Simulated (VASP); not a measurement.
# CH₃F: constrained molecular dynamics

CH₃F, molecule in box, 5 atoms in the cell. PBE, constrained or biased molecular dynamics; PAW potentials C, F, H (PBE set).

Held coordinates: R 1 3.

## Input

INCAR:
```
PREC = Normal
EDIFF = 1E-5
LREAL = False
ALGO = Normal
NELMIN = 4
ISYM = 0
LWAVE = False
LCHARG = False
IBRION = 0
ISIF = 2
TEBEG = 300
POTIM = 1.0
RANDOM_SEED = 90617 0 0
ENCUT = 400
ISMEAR = 0
SIGMA = 0.02
MDALGO = 2
SMASS = 0
LBLUEOUT = True
NSW = 40
```

KPOINTS:
```
k-points
0
Gamma
  1 1 1
```

ICONST:
```
R 1 3 0
R 1 4 7
A 3 1 4 7
M 1 3 4 7
P 1 3 1 4 7
W 1 3 1.31 9 14 7
cX 1 7
X 3 7
```

POSCAR:
```
H3CF
1.0
    8.5000000000      0.0000000000      0.0000000000
    0.0000000000      8.0000000000      0.0000000000
    0.0000000000      0.0000000000      8.0000000000
C F H
1 1 3
Direct
    0.4837176400      0.4987687600      0.4873062500
    0.6184000000      0.4058437500      0.4652562500
    0.3816000000      0.4162937500      0.4790812400
    0.4773529400      0.5941562500      0.3898312500
    0.4873529400      0.5582187500      0.6101687500
```

Commands:
```
cat potpaw_PBE.64/C/POTCAR potpaw_PBE.64/F/POTCAR potpaw_PBE.64/H/POTCAR > POTCAR
mpirun -np 1 vasp_gam > vasp.out
```

## Result

- Mean force dA/dxi (eV per unit): -0.27

The thermostat is set to 300 K; after its first fifth the run averages 335 K.

The constraints are off by 4.8e-06 at most, with SHAKETOL = 1e-05.

ICONST:
```
R 1 3 0
R 1 4 7
A 3 1 4 7
M 1 3 4 7
P 1 3 1 4 7
W 1 3 1.31 9 14 7
cX 1 7
X 3 7
```

REPORT:
```
MDALGO =   2
               SCALING =       0
                 CNEXP =     9.000   14.000
           EQUI_REGIME =      0
          SHAKEMAXITER =      1000
              SHAKETOL =   0.100000E-04
          SHAKETOLSOFT =   0.100000E-04
              SHAKESCA =    2.00000000
           RANDOM_SEED =             90617                0                0

   original number of atomic DOF:         12
   number of independent constraints:      1
   number of active DOF:                  11

========================================
         MD step No.       1
========================================

  Atomic velocities initialized by STEP_tb

  >Monit_coord
   mc> R          1.09240
   mc> A          1.91730
   mc> M          0.62769
   mc> P          0.99990
   mc> W          0.87380
   mc> cX         4.11160
   mc> X          0.38160

  SHAKE converged in   12 steps

  >Const_coord
   cc> R    1.09229   1.09229  0.399670E-05

  >Blue_moon
        lambda        |z|^(-1/2)    GkT           |z|^(-1/2)*(lambda+GkT)
   b_m> -0.783013E+00  0.960803E+00 -0.194590E-13 -0.752321E+00

  >Energies
                    E_tot             E_pot             E_kin               EPS                ES
[... 57 lines left out ...]
   mc> M          0.67221
   mc> P          0.98126
   mc> W          0.87380
   mc> cX         4.17918
   mc> X          0.37925

  SHAKE converged in   11 steps

  >Const_coord
   cc> R    1.09229   1.09229  0.331993E-05

  >Blue_moon
        lambda        |z|^(-1/2)    GkT           |z|^(-1/2)*(lambda+GkT)
   b_m> -0.324984E+00  0.960803E+00 -0.141900E-13 -0.312245E+00

  >Energies
                    E_tot             E_pot             E_kin               EPS                ES
   e_b>   -0.23798770E+02   -0.23899746E+02    0.15220750E+00    0.11875984E-01   -0.62002408E-01

  >Temperature
               T_sim     T_inst
   tmprt>    300.000    321.143

  >Thermostat:
           s(n+1) sdot(n+1)      s(n)   sdot(n)        Qs
   s_b>  -0.18681   0.03171  -0.21803   0.03073   0.00336

           RANDOM_SEED =             90617               30                0
```

Limits: the run is only 0.04 ps long, so its averages are rough.

VASP 6.6.1 took 130 s on 1 core (Intel Xeon Platinum 8375C @ 2.90GHz (Ice Lake)), a shared host.
